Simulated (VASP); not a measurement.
These are revTPSS meta-GGA, VASP's PBE PAW potentials (set 64) (plane waves; VASP) values and carry that method's errors.

A VASP calculation is set up with these files.

INCAR:
```
IBRION  =  2   ! conjugate gradients
ALGO  =  Normal
EDIFF  =  1E-7
PREC  =  Accurate
LWAVE  =  .FALSE.
LMIXTAU  =  .TRUE.
ISMEAR  =  1   ! Methfessel-Paxton
SYSTEM  =  Er
LCHARG  =  .FALSE.
LREAL  =  .FALSE.   ! projection in real space or not
SIGMA  =  0.1
EDIFFG  =  -0.01
NSW  =  30   ! most ionic steps
ENCUT  =  520   ! plane-wave cut-off (eV)
METAGGA  =  RTPSS
ISIF  =  4
LMAXMIX  =  6
NELM  =  100
LASPH  =  .TRUE.   ! aspherical one-centre terms
```

### POSCAR
```
Er
1.0
  1.7845465531  -3.0909248663   0.0000000000
  1.7845465531   3.0909248663   0.0000000000
  0.0000000000   0.0000000000   5.5066586508
Er
2
Direct
  0.3333330000   0.6666670000   0.2500000000
  0.6666670000   0.3333330000   0.7500000000
```

**KPOINTS**
```
kpoints
0
gamma
  12 12 7
```

POTCAR, in this order: Er_3 (PBE.64 set). Program: vasp_std.

The run wrote:

**OSZICAR**
```
       N       E                     dE             d eps       ncg     rms          rms(c)
DAV:   1     0.224727988994E+03    0.22473E+03   -0.91859E+03  2300   0.179E+03
DAV:   2     0.771951259245E+02   -0.14753E+03   -0.14496E+03  3021   0.873E+02
DAV:   3     0.680630104970E+02   -0.91321E+01   -0.87784E+01  3395   0.184E+02
DAV:   4     0.672725978517E+02   -0.79041E+00   -0.73006E+00  3848   0.281E+01
DAV:   5     0.672159820005E+02   -0.56616E-01   -0.55929E-01  3718   0.544E+00    0.290E+01
DAV:   6     0.586103430104E+02   -0.86056E+01   -0.31698E+01  1976   0.542E+02    0.177E+01
DAV:   7     0.589957741660E+02    0.38543E+00   -0.26819E+00  3928   0.595E+01    0.271E+00
DAV:   8     0.585291036737E+02   -0.46667E+00   -0.62849E-01  2575   0.111E+01    0.188E+00
DAV:   9     0.592809798465E+02    0.75188E+00   -0.18796E+02  1976   0.368E+03    0.614E-01
DAV:  10     0.585307652507E+02   -0.75021E+00   -0.56634E-01  2892   0.105E+01    0.270E-01
DAV:  11     0.585218967897E+02   -0.88685E-02   -0.61369E-03  3222   0.957E-01    0.101E-01
DAV:  12     0.585220137604E+02    0.11697E-03   -0.27225E-04  3414   0.271E-01    0.134E-01
DAV:  13     0.585182133569E+02   -0.38004E-02   -0.10249E-03  3269   0.466E-01    0.354E-02
DAV:  14     0.585180610181E+02   -0.15234E-03   -0.56954E-05  3299   0.138E-01    0.214E-02
DAV:  15     0.585180804070E+02    0.19389E-04   -0.11431E-05  3269   0.503E-02    0.101E-02
DAV:  16     0.585180509872E+02   -0.29420E-04   -0.70020E-06  3239   0.428E-02    0.939E-03
DAV:  17     0.585180514437E+02    0.45651E-06   -0.55768E-07  3208   0.106E-02    0.655E-03
DAV:  18     0.585180516067E+02    0.16295E-06   -0.11391E-07  1909   0.554E-03    0.998E-04
DAV:  19     0.585180507832E+02   -0.82352E-06   -0.10181E-07  1638   0.688E-03    0.227E-03
DAV:  20     0.585180506242E+02   -0.15892E-06   -0.39564E-08  1568   0.931E-03    0.878E-04
DAV:  21     0.585180506027E+02   -0.21515E-07   -0.21911E-08  1543   0.435E-03
   1 F= 0.58518051E+02 E0= 0.58519003E+02  d E =0.585181E+02
       N       E                     dE             d eps       ncg     rms          rms(c)
DAV:   1     0.585168218101E+02   -0.12288E-02   -0.47575E-02  3039   0.266E+00    0.154E-01
DAV:   2     0.585174269849E+02    0.60517E-03   -0.11516E-03  3316   0.498E-01    0.868E-02
DAV:   3     0.585176142294E+02    0.18724E-03   -0.35098E-04  3420   0.182E-01    0.570E-02
DAV:   4     0.585176536363E+02    0.39407E-04   -0.55719E-05  3414   0.881E-02    0.962E-03
DAV:   5     0.585176251986E+02   -0.28438E-04   -0.37163E-05  3140   0.673E-02    0.121E-02
DAV:   6     0.585176200379E+02   -0.51607E-05   -0.28601E-06  3091   0.205E-02    0.191E-03
DAV:   7     0.585176204156E+02    0.37775E-06   -0.34456E-07  2784   0.564E-03    0.339E-03
DAV:   8     0.585176199674E+02   -0.44821E-06   -0.24766E-07  2420   0.476E-03    0.382E-04
DAV:   9     0.585176199203E+02   -0.47160E-07   -0.12497E-08  1423   0.275E-03
   2 F= 0.58517620E+02 E0= 0.58518475E+02  d E =-.430682E-03
       N       E                     dE             d eps       ncg     rms          rms(c)
DAV:   1     0.585171713771E+02   -0.44859E-03   -0.21591E-02  3009   0.179E+00    0.104E-01
DAV:   2     0.585174478557E+02    0.27648E-03   -0.52294E-04  3314   0.335E-01    0.586E-02
DAV:   3     0.585175347250E+02    0.86869E-04   -0.16253E-04  3423   0.124E-01    0.382E-02
DAV:   4     0.585175536675E+02    0.18943E-04   -0.25920E-05  3388   0.602E-02    0.637E-03
DAV:   5     0.585175398075E+02   -0.13860E-04   -0.17454E-05  3101   0.461E-02    0.825E-03
DAV:   6     0.585175376572E+02   -0.21502E-05   -0.11285E-06  3110   0.135E-02    0.204E-03
DAV:   7     0.585175377746E+02    0.11737E-06   -0.63079E-08  1495   0.347E-03    0.220E-03
DAV:   8     0.585175376678E+02   -0.10682E-06   -0.64433E-08  1449   0.599E-03    0.165E-04
DAV:   9     0.585175375981E+02   -0.69648E-07   -0.12971E-08  1258   0.422E-03
   3 F= 0.58517538E+02 E0= 0.58518319E+02  d E =-.513005E-03
```

### OUTCAR
```
------------------------ aborting loop because EDIFF is reached ----------------------------------------
  FORCE on cell =-STRESS in cart. coord.  units (eV):
  Direction    XX          YY          ZZ          XY          YZ          ZX
  --------------------------------------------------------------------------------------
  Total       -0.3986530     -0.3986529     -0.3999835      0.0000000      0.0000000      0.0000000
  in kB      -10.5140764    -10.5140736    -10.5491680      0.0000000      0.0000000      0.0000000
  external PRESSURE =     -10.5257726 kB  Pullay stress =       0.0000000 kB
  volume of cell :       60.75
      direct lattice vectors                 reciprocal lattice vectors
     1.779869249 -3.082823554 -0.000000000     0.280919512 -0.162188977 -0.000000000
     1.779869249  3.082823554  0.000000000     0.280919512  0.162188977  0.000000000
     0.000000000 -0.000000000  5.535638461    -0.000000000 -0.000000000  0.180647636
 POSITION                                       TOTAL-FORCE (eV/Angst)
 -----------------------------------------------------------------------------------
      1.77987      1.02761      1.38391         0.000000      0.000000      0.000000
      1.77987     -1.02761      4.15173        -0.000000     -0.000000      0.000000
 -----------------------------------------------------------------------------------
    total drift:                               -0.000003      0.000089     -0.000011
  FREE ENERGIE OF THE ION-ELECTRON SYSTEM (eV)
  ---------------------------------------------------
  free  energy   TOTEN  =        58.5175375981 eV

  energy  without entropy=       58.5198804483  energy(sigma->0) =       58.51831855

 reached required accuracy - stopping structural energy minimisation
```
(Selected blocks of OUTCAR.)

CONTCAR:
```
Er
   1.00000000000000
     1.7798692485791461   -3.0828235543730735   -0.0000000000000000
     1.7798692485791461    3.0828235543730735    0.0000000000000000
     0.0000000000000000   -0.0000000000000000    5.5356384606926792
  Er
     2
Direct
     0.3333330000000032    0.6666669999999968    0.2500000000000000
     0.6666669999999968    0.3333330000000032    0.7500000000000000
```

OUTCAR:
```
 val. band max:        2.9315682866   @ k =   0.5000   0.0000   0.4286

 cond. band min:       2.9442841405   @ k =   0.3333   0.0000   0.4286


 Fermi energy:         2.9442631123

 k-point     1 :       0.0000    0.0000    0.0000
  band No.  band energies     occupation
      1     -22.2597      2.00000
      2     -21.7457      2.00000
      3     -21.7456      2.00000
      4     -21.6420      2.00000
      5     -21.6420      2.00000
      6     -21.5945      2.00000
      7      -2.5355      2.00000
      8       0.7112      2.00000
      9       3.9865     -0.00000
     10       4.9424     -0.00000
     11       4.9424     -0.00000
     12       5.3939      0.00000
     13       5.6871      0.00000

 k-point     2 :       0.0833    0.0000    0.0000
  band No.  band energies     occupation
      1     -22.2462      2.00000
      2     -21.7720      2.00000
      3     -21.7549      2.00000
      4     -21.6702      2.00000
      5     -21.6453      2.00000
      6     -21.6013      2.00000
      7      -2.3703      2.00000
      8       0.8727      2.00000
      9       3.8191     -0.00000
     10       4.5259     -0.00000
     11       5.1010      0.00000
     12       5.4723      0.00000
     13       5.7047      0.00000

 k-point     3 :       0.1667   -0.0000    0.0000
  band No.  band energies     occupation
      1     -22.2076      2.00000
      2     -21.8441      2.00000
      3     -21.7792      2.00000
      4     -21.7451      2.00000
      5     -21.6551      2.00000
      6     -21.6214      2.00000
      7      -1.8960      2.00000
      8       1.3080      2.00000
      9       3.3963     -0.00000
     10       3.8848     -0.00000
     11       5.0096      0.00000
     12       5.4981      0.00000
     13       5.5702      0.00000

 k-point     4 :       0.2500    0.0000    0.0000
  band No.  band energies     occupation
      1     -22.1493      2.00000
      2     -21.9432      2.00000
      3     -21.8433      2.00000
...
```

The 4f electrons are frozen in the core of the lanthanide potential, so 4f levels and their magnetism are missing. Er is a metal: the "val. band max" and "cond. band min" printed around the Fermi energy don't mark a gap.

The crystal is elemental Er in the hcp structure. This cell is one point of a volume scan, at 1.03 of the reference volume. Symmetry was kept, so distortions that lower it aren't found.
